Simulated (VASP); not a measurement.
Method: PBE GGA, VASP's PBE PAW potentials (set 64) (plane waves; VASP).

VASP input:

INCAR:
```
ALGO = Normal
EDIFF = 1E-6
ENCUT = 520
GGA = PE
ISIF = 2
ISMEAR = 0
LASPH = T
LCHARG = F
LMAXMIX = 4
LREAL = F
LWAVE = F
NBANDS = 48
NELM = 100
PREC = Accurate
SIGMA = 0.05
SYSTEM = KNbO3
```

File KPOINTS:
```
kpoints
0
G
 5 5 5
```

File POSCAR:
```
KNbO3
1
    4.0129700000     0.0000000000     0.0000000000
    0.0000000000     4.0129700000     0.0000000000
    0.0000000000     0.0000000000     4.1102900000
K Nb O
1 1 3
Direct
  0.5000000000   0.5000000000   0.4999500000
  0.0000000000   0.0000000000   0.0149200000
  0.5000000000   0.0000000000   0.9741400000
  0.0000000000   0.5000000000   0.9741400000
  0.0000000000   0.0000000000   0.4716500000
```

POTCAR, in this order: K_sv Nb_sv O (PBE.64 set). Program: vasp_std.

**Question.** What does the run give for the energy per atom (σ→0), largest force?

**Answer.** 
```yaml
energy per atom (σ→0): -7.775 eV/atom
largest_force: 0.369 eV/Å
```

File OSZICAR:
```
...
DAV:   8    -0.389263415597E+02   -0.83586E-02   -0.41232E-01  2576   0.424E+00    0.171E+00
DAV:   9    -0.388784195197E+02    0.47922E-01   -0.90716E-02  2488   0.178E+00    0.545E-01
DAV:  10    -0.388754428117E+02    0.29767E-02   -0.10750E-02  2680   0.588E-01    0.156E-01
DAV:  11    -0.388757999326E+02   -0.35712E-03   -0.15948E-03  2056   0.199E-01    0.847E-02
DAV:  12    -0.388757599138E+02    0.40019E-04   -0.19362E-04  2552   0.702E-02    0.307E-02
DAV:  13    -0.388757979754E+02   -0.38062E-04   -0.50452E-05  1928   0.382E-02    0.894E-03
DAV:  14    -0.388757981595E+02   -0.18408E-06   -0.35189E-06  2312   0.901E-03
   1 F= -.38875798E+02 E0= -.38875798E+02  d E =-.929037E-24
```

The structure comes from a computed database's KNbO3 entry (P4mm); how it stands against other phases isn't given here. The cell was not relaxed at this level. The run is one of a series of settings (NBANDS = 48 against the base run), some of them coarse on purpose.
